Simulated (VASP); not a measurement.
A convergence study with VASP on NiAl (CsCl type): a few settings are varied, all else stays as given below, so the limit is that of these other settings. The cell's lengths are 1 % over those of the tabulated start and one atom is moved, so it is off equilibrium.

```yaml
crystal:
  lattice:
    - [2.91890, 0.00000, 0.00000]
    - [0.00000, 2.91890, 0.00000]
    - [0.00000, 0.00000, 2.91890]
  atoms:
    - { symbol: Al, position: [0.50000, 0.50000, 0.50000] }
    - { symbol: Ni, position: [0.02076, 0.00000, 0.00000] }
```

Computed with PBE GGA, VASP's PBE PAW potentials (set 64) (plane waves; VASP). The last row used: ADDGRID = .TRUE., 500 eV cut-off, 14×14×14 Γ-centred mesh, first-order Methfessel-Paxton smearing of 0.10 eV, potentials Al Ni.

```csv
setting,E (eV/atom),pressure (GPa),largest force (eV/Å),plane waves
"ADDGRID = unset, ENCUT = 200, PREC = Low",-5.0389,-52.61,0.275,174
"ADDGRID = unset, ENCUT = 200, PREC = Normal",-5.0374,-52.71,0.249,174
"ADDGRID = .TRUE., ENCUT = 200, PREC = Normal",-5.0374,-52.71,0.250,174
"ADDGRID = .TRUE., ENCUT = 200, PREC = Accurate",-5.0280,-53.55,0.257,174
"ADDGRID = unset, ENCUT = 300, PREC = Low",-5.2633,-3.69,0.326,304
"ADDGRID = unset, ENCUT = 300, PREC = Normal",-5.2613,-3.83,0.310,304
"ADDGRID = .TRUE., ENCUT = 300, PREC = Normal",-5.2613,-3.82,0.310,304
"ADDGRID = .TRUE., ENCUT = 300, PREC = Accurate",-5.2619,-3.80,0.311,304
"ADDGRID = unset, ENCUT = 400, PREC = Low",-5.2620,-3.92,0.326,468
"ADDGRID = unset, ENCUT = 400, PREC = Normal",-5.2600,-4.05,0.308,468
"ADDGRID = .TRUE., ENCUT = 400, PREC = Normal",-5.2600,-4.05,0.309,468
"ADDGRID = .TRUE., ENCUT = 400, PREC = Accurate",-5.2600,-4.05,0.309,468
"ADDGRID = unset, ENCUT = 500, PREC = Low",-5.2616,-3.62,0.325,651
"ADDGRID = unset, ENCUT = 500, PREC = Normal",-5.2596,-3.75,0.309,651
"ADDGRID = .TRUE., ENCUT = 500, PREC = Normal",…,-3.75,0.308,651
"ADDGRID = .TRUE., ENCUT = 500, PREC = Accurate",-5.2596,-3.75,0.308,651
```

Q: Some entries are withheld; supply them.

A: 
- ADDGRID = .TRUE., ENCUT = 500, PREC = Normal, E (eV/atom): -5.2597

Left out are rungs that failed or repeat a setting and relaxations that didn't move; long series are thinned to 24 rows.

The compound is NiAl in the CsCl type structure. The cell was not relaxed at this level, it is distorted from the ideal structure. The run is not spin-polarised, so no magnetic state was tried. The electron count is odd and the run is not spin-polarised, which forces a metal.
